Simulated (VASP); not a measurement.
Computed with RPBE GGA, VASP's PBE PAW potentials (set 64) (plane waves; VASP).

A VASP calculation is set up with these files.

### INCAR
```
SYSTEM = MoSe2
PREC = Accurate
ENCUT = 520
EDIFF = 1E-7
NELM = 100
ALGO = Normal
LREAL = .FALSE.
LASPH = .TRUE.
ISMEAR = 0
SIGMA = 0.05
GGA = RP
LMAXMIX = 4
LWAVE = .FALSE.
LCHARG = .FALSE.
ISIF = 4
IBRION = 2
NSW = 30
EDIFFG = -0.01
```

**POSCAR**
```
MoSe2
1
    1.7080808398    -2.9584832480     0.0000000000
    1.7080808398     2.9584832480     0.0000000000
    0.0000000000     0.0000000000    17.2370243793
Mo Se
2 4
Direct
  0.3333330000   0.6666670000   0.2500000000
  0.6666670000   0.3333330000   0.7500000000
  0.3333330000   0.6666670000   0.8489331252
  0.6666670000   0.3333330000   0.3489331252
  0.6666670000   0.3333330000   0.1510668748
  0.3333330000   0.6666670000   0.6510668748
```

KPOINTS:
```
Automatic mesh
0
Gamma
8 8 2
0 0 0
```

POTCAR, in this order: Mo_sv Se (PBE.64 set). Program: vasp_std.

Output of the run:

**OUTCAR**
```
 ion  position               nearest neighbor table
   1  0.333  0.667  0.250-   4 2.61   5 2.61   4 2.61   5 2.61   4 2.61   5 2.61
   2  0.667  0.333  0.750-   3 2.61   6 2.61   3 2.61   6 2.61   3 2.61   6 2.61
   3  0.333  0.667  0.849-   2 2.61   2 2.61   2 2.61
   4  0.667  0.333  0.349-   1 2.61   1 2.61   1 2.61
   5  0.667  0.333  0.151-   1 2.61   1 2.61   1 2.61
   6  0.333  0.667  0.651-   2 2.61   2 2.61   2 2.61
  LATTYP: Found a hexagonal cell.
 ALAT       =     3.4161620693
 C/A-ratio  =     5.0457279337
 Subroutine PRICEL returns:
 Original cell was already a primitive cell.
 Subroutine GETGRP returns: Found 24 space group operations
The static configuration has the point symmetry D_3d.
 The point group associated with its full space group is D_6h.
The dynamic configuration has the point symmetry D_3d.
 Subroutine INISYM returns: Found 24 space group operations
 Subroutine IBZKPT returns following result:
 Found     20 irreducible k-points:

 Following reciprocal coordinates:
            Coordinates               Weight
  0.000000  0.000000  0.000000      1.000000
  0.125000  0.000000  0.000000      6.000000
  0.250000  0.000000  0.000000      6.000000
...
```

File OSZICAR:
```
...
DAV:  15    -0.374170194068E+02    0.97346E-06   -0.18123E-06  1405   0.629E-03    0.371E-03
DAV:  16    -0.374170193419E+02    0.64850E-07   -0.13321E-06  1470   0.618E-03    0.477E-04
DAV:  17    -0.374170192558E+02    0.86126E-07   -0.42872E-08  1043   0.110E-03
   1 F= -.37417019E+02 E0= -.37417019E+02  d E =-.374170E+02
       N       E                     dE             d eps       ncg     rms          rms(c)
DAV:   1    -0.374825195807E+02   -0.65500E-01   -0.50179E+00  1254   0.104E+01    0.160E+00
DAV:   2    -0.374933324345E+02   -0.10813E-01   -0.27808E-01  1429   0.208E+00    0.610E-01
DAV:   3    -0.374907661364E+02    0.25663E-02   -0.21774E-02  1615   0.776E-01    0.494E-01
DAV:   4    -0.374895184849E+02    0.12477E-02   -0.57868E-03  1605   0.366E-01    0.236E-01
DAV:   5    -0.374890789240E+02    0.43956E-03   -0.14347E-03  1577   0.180E-01    0.560E-02
DAV:   6    -0.374889054737E+02    0.17345E-03   -0.29503E-04  1548   0.771E-02    0.167E-02
DAV:   7    -0.374888629193E+02    0.42554E-04   -0.52152E-05  1610   0.241E-02    0.678E-03
DAV:   8    -0.374888512779E+02    0.11641E-04   -0.14753E-05  1538   0.149E-02    0.181E-03
DAV:   9    -0.374888500468E+02    0.12311E-05   -0.20553E-06  1429   0.548E-03    0.721E-04
DAV:  10    -0.374888500162E+02    0.30589E-07   -0.10941E-07  1121   0.165E-03
   2 F= -.37488850E+02 E0= -.37488850E+02  d E =-.718308E-01
       N       E                     dE             d eps       ncg     rms          rms(c)
DAV:   1    -0.374902488239E+02   -0.13988E-02   -0.13847E-01  1261   0.173E+00    0.262E-01
DAV:   2    -0.374905393638E+02   -0.29054E-03   -0.78856E-03  1445   0.349E-01    0.107E-01
DAV:   3    -0.374904799316E+02    0.59432E-04   -0.85047E-04  1612   0.149E-01    0.894E-02
DAV:   4    -0.374904310173E+02    0.48914E-04   -0.19506E-04  1609   0.667E-02    0.431E-02
DAV:   5    -0.374904235397E+02    0.74775E-05   -0.33693E-05  1497   0.274E-02    0.846E-03
DAV:   6    -0.374904190104E+02    0.45293E-05   -0.65576E-06  1617   0.115E-02    0.276E-03
DAV:   7    -0.374904180432E+02    0.96717E-06   -0.13623E-06  1388   0.400E-03    0.990E-04
DAV:   8    -0.374904177414E+02    0.30185E-06   -0.55349E-07  1377   0.281E-03    0.300E-04
DAV:   9    -0.374904177233E+02    0.18090E-07   -0.79475E-08  1100   0.112E-03
   3 F= -.37490418E+02 E0= -.37490418E+02  d E =-.733985E-01
       N       E                     dE             d eps       ncg     rms          rms(c)
DAV:   1    -0.376519594662E+02   -0.16154E+00   -0.75077E+00  1240   0.169E+01    0.235E+00
DAV:   2    -0.375653804259E+02    0.86579E-01   -0.48813E-01  1378   0.386E+00    0.114E+00
DAV:   3    -0.375430361339E+02    0.22344E-01   -0.75432E-02  1529   0.151E+00    0.452E-01
DAV:   4    -0.375347048538E+02    0.83313E-02   -0.29802E-02  1562   0.806E-01    0.269E-01
DAV:   5    -0.375323333207E+02    0.23715E-02   -0.57907E-03  1577   0.344E-01    0.766E-02
DAV:   6    -0.375313919036E+02    0.94142E-03   -0.13878E-03  1434   0.155E-01    0.299E-02
DAV:   7    -0.375310587516E+02    0.33315E-03   -0.42635E-04  1479   0.882E-02    0.113E-02
DAV:   8    -0.375310058140E+02    0.52938E-04   -0.59595E-05  1546   0.329E-02    0.763E-03
DAV:   9    -0.375309960084E+02    0.98056E-05   -0.15092E-05  1524   0.169E-02    0.237E-03
DAV:  10    -0.375309955239E+02    0.48447E-06   -0.92648E-07  1466   0.461E-03    0.141E-03
DAV:  11    -0.375309953812E+02    0.14274E-06   -0.14054E-07  1038   0.208E-03    0.439E-04
DAV:  12    -0.375309953398E+02    0.41403E-07   -0.25135E-08   914   0.843E-04
   4 F= -.37530995E+02 E0= -.37530995E+02  d E =-.405776E-01
       N       E                     dE             d eps       ncg     rms          rms(c)
DAV:   1    -0.380441999327E+02   -0.51320E+00   -0.29783E+01  1240   0.336E+01    0.485E+00
DAV:   2    -0.377031923104E+02    0.34101E+00   -0.21228E+00  1426   0.797E+00    0.239E+00
DAV:   3    -0.376119501292E+02    0.91242E-01   -0.34655E-01  1493   0.319E+00    0.940E-01
DAV:   4    -0.375765783193E+02    0.35372E-01   -0.11856E-01  1562   0.164E+00    0.585E-01
DAV:   5    -0.375673224403E+02    0.92559E-02   -0.23015E-02  1550   0.698E-01    0.144E-01
DAV:   6    -0.375644753759E+02    0.28471E-02   -0.42255E-03  1425   0.262E-01    0.621E-02
DAV:   7    -0.375630371338E+02    0.14382E-02   -0.20309E-03  1518   0.183E-01    0.280E-02
DAV:   8    -0.375627182626E+02    0.31887E-03   -0.33518E-04  1516   0.929E-02    0.169E-02
DAV:   9    -0.375626282408E+02    0.90022E-04   -0.14400E-04  1478   0.460E-02    0.473E-03
DAV:  10    -0.375626262632E+02    0.19777E-05   -0.52315E-06  1566   0.967E-03    0.301E-03
DAV:  11    -0.375626258617E+02    0.40149E-06   -0.69040E-07  1360   0.396E-03    0.113E-03
DAV:  12    -0.375626257335E+02    0.12821E-06   -0.73466E-08   993   0.159E-03    0.346E-04
DAV:  13    -0.375626257324E+02    0.10741E-08   -0.15534E-08   914   0.540E-04
   5 F= -.37562626E+02 E0= -.37562626E+02  d E =-.722080E-01
       N       E                     dE             d eps       ncg     rms          rms(c)
DAV:   1    -0.375630721634E+02   -0.44643E-03   -0.26516E-02  1247   0.999E-01    0.136E-01
DAV:   2    -0.375627751840E+02    0.29698E-03   -0.16966E-03  1346   0.226E-01    0.667E-02
DAV:   3    -0.375626974384E+02    0.77746E-04   -0.22038E-04  1590   0.850E-02    0.262E-02
DAV:   4    -0.375626675736E+02    0.29865E-04   -0.96146E-05  1497   0.465E-02    0.147E-02
DAV:   5    -0.375626545107E+02    0.13063E-04   -0.19574E-05  1525   0.191E-02    0.415E-03
DAV:   6    -0.375626488924E+02    0.56182E-05   -0.60510E-06  1359   0.810E-03    0.180E-03
DAV:   7    -0.375626470285E+02    0.18639E-05   -0.19180E-06  1417   0.419E-03    0.734E-04
DAV:   8    -0.375626468182E+02    0.21029E-06   -0.30857E-07  1279   0.196E-03    0.391E-04
DAV:   9    -0.375626468045E+02    0.13695E-07   -0.83977E-08  1088   0.104E-03
   6 F= -.37562647E+02 E0= -.37562647E+02  d E =-.722291E-01
       N       E                     dE             d eps       ncg     rms          rms(c)
DAV:   1    -0.375639588860E+02   -0.13121E-02   -0.17619E-01  1247   0.239E+00    0.336E-01
DAV:   2    -0.375633806740E+02    0.57821E-03   -0.12561E-02  1447   0.494E-01    0.157E-01
DAV:   3    -0.375630841780E+02    0.29650E-03   -0.30604E-03  1579   0.281E-01    0.136E-01
DAV:   4    -0.375628793379E+02    0.20484E-03   -0.59311E-04  1615   0.116E-01    0.609E-02
DAV:   5    -0.375628294023E+02    0.49936E-04   -0.10700E-04  1530   0.446E-02    0.173E-02
DAV:   6    -0.375628063448E+02    0.23058E-04   -0.24616E-05  1589   0.209E-02    0.539E-03
DAV:   7    -0.375627953957E+02    0.10949E-04   -0.10638E-05  1373   0.948E-03    0.192E-03
DAV:   8    -0.375627929155E+02    0.24802E-05   -0.19323E-06  1416   0.424E-03    0.957E-04
DAV:   9    -0.375627921163E+02    0.79914E-06   -0.96917E-07  1338   0.285E-03    0.514E-04
DAV:  10    -0.375627920738E+02    0.42537E-07   -0.31758E-08  1014   0.767E-04
   7 F= -.37562792E+02 E0= -.37562792E+02  d E =-.145269E-03
       N       E                     dE             d eps       ncg     rms          rms(c)
DAV:   1    -0.375635214047E+02   -0.72929E-03   -0.39031E-02  1240   0.112E+00    0.159E-01
DAV:   2    -0.375634022093E+02    0.11920E-03   -0.27358E-03  1440   0.231E-01    0.727E-02
DAV:   3    -0.375633428748E+02    0.59335E-04   -0.64723E-04  1571   0.130E-01    0.632E-02
DAV:   4    -0.375633012658E+02    0.41609E-04   -0.12577E-04  1615   0.535E-02    0.287E-02
DAV:   5    -0.375632913961E+02    0.98696E-05   -0.23083E-05  1514   0.208E-02    0.834E-03
DAV:   6    -0.375632860835E+02    0.53127E-05   -0.59921E-06  1635   0.998E-03    0.238E-03
DAV:   7    -0.375632841497E+02    0.19338E-05   -0.22917E-06  1335   0.437E-03    0.832E-04
DAV:   8    -0.375632837255E+02    0.42418E-06   -0.44900E-07  1342   0.193E-03    0.428E-04
DAV:   9    -0.375632836292E+02    0.96333E-07   -0.18767E-07  1173   0.127E-03
   8 F= -.37563284E+02 E0= -.37563284E+02  d E =-.636825E-03
```

**OUTCAR**
```
------------------------ aborting loop because EDIFF is reached ----------------------------------------
  FORCE on cell =-STRESS in cart. coord.  units (eV):
  Direction    XX          YY          ZZ          XY          YZ          ZX
  --------------------------------------------------------------------------------------
  Total       -0.0383887     -0.0383887     -0.0288808      0.0000000     -0.0000000     -0.0000000
  in kB       -0.3530565     -0.3530566     -0.2656134      0.0000000     -0.0000000     -0.0000000
  external PRESSURE =      -0.3239089 kB  Pullay stress =       0.0000000 kB
  volume of cell :      174.21
      direct lattice vectors                 reciprocal lattice vectors
     1.675640048 -2.902293996  0.000000000     0.298393441 -0.172277516  0.000000000
     1.675640048  2.902293996 -0.000000000     0.298393441  0.172277516 -0.000000000
     0.000000000  0.000000000 17.910911848     0.000000000  0.000000000  0.055831887
  FREE ENERGIE OF THE ION-ELECTRON SYSTEM (eV)
  ---------------------------------------------------
  free  energy   TOTEN  =       -37.5632836292 eV

  energy  without entropy=      -37.5632836292  energy(sigma->0) =      -37.56328363

 reached required accuracy - stopping structural energy minimisation
```
(Selected blocks of OUTCAR.)

**CONTCAR**
```
MoSe2
   1.00000000000000
     1.6756400483089708   -2.9022939960070917    0.0000000000000000
     1.6756400483089708    2.9022939960070917   -0.0000000000000000
     0.0000000000000000    0.0000000000000000   17.9109118483318177
  Mo              Se
     2     4
Direct
     0.3333330000000032    0.6666669999999968    0.2500000000000000
     0.6666669999999968    0.3333330000000032    0.7500000000000000
     0.3333330000000032    0.6666669999999968    0.8433099725845787
     0.6666669999999968    0.3333330000000032    0.3433099725845786
     0.6666669999999968    0.3333330000000032    0.1566900274154213
     0.3333330000000032    0.6666669999999968    0.6566900274154213
```

OUTCAR:
```
 val. band max:        2.5778052849   @ k =   0.3750   0.2500   0.0000

 cond. band min:       4.1905656511   @ k =   0.3750   0.2500   0.0000


 Fermi energy:         2.8133805910

 k-point     1 :       0.0000    0.0000    0.0000
  band No.  band energies     occupation
      1     -58.2119      2.00000
      2     -58.2119      2.00000
      3     -32.3307      2.00000
      4     -32.3307      2.00000
      5     -32.2024      2.00000
      6     -32.2024      2.00000
      7     -32.2024      2.00000
      8     -32.2024      2.00000
      9     -11.3465      2.00000
     10     -11.3448      2.00000
     11     -10.3700      2.00000
     12     -10.3671      2.00000
     13      -2.5948      2.00000
     14      -2.5612      2.00000
     15       0.5537      2.00000
     16       0.5537      2.00000
     17       0.5537      2.00000
     18       0.5537      2.00000
     19       0.8598      2.00000
     20       1.0351      2.00000
     21       1.5005      2.00000
     22       1.5006      2.00000
     23       1.5007      2.00000
     24       1.5007      2.00000
     25       2.4287      2.00000
     26       2.5480      2.00000
     27       5.4149      0.00000
     28       5.4150      0.00000
     29       5.4153      0.00000
     30       5.4153      0.00000
     31       5.6428      0.00000

 k-point     2 :       0.1250    0.0000    0.0000
  band No.  band energies     occupation
      1     -58.2092      2.00000
      2     -58.2092      2.00000
      3     -32.3242      2.00000
      4     -32.3241      2.00000
      5     -32.2343      2.00000
      6     -32.2343      2.00000
      7     -32.2098      2.00000
      8     -32.2098      2.00000
      9     -11.1514      2.00000
     10     -11.1497      2.00000
     11     -10.2633      2.00000
     12     -10.2605      2.00000
     13      -2.3545      2.00000
     14      -2.3213      2.00000
     15       0.0537      2.00000
     16       0.0539      2.00000
     17       0.3333      2.00000
...
```

Without a dispersion term in the relaxation, distances and binding between the weakly bound layers, chains or molecules are unreliable, and so is what depends on them.

The compound is MoSe2 in the 2H layered structure. This cell is one point of a volume scan, at 1.06 of the reference volume. Symmetry was kept, so distortions that lower it aren't found.
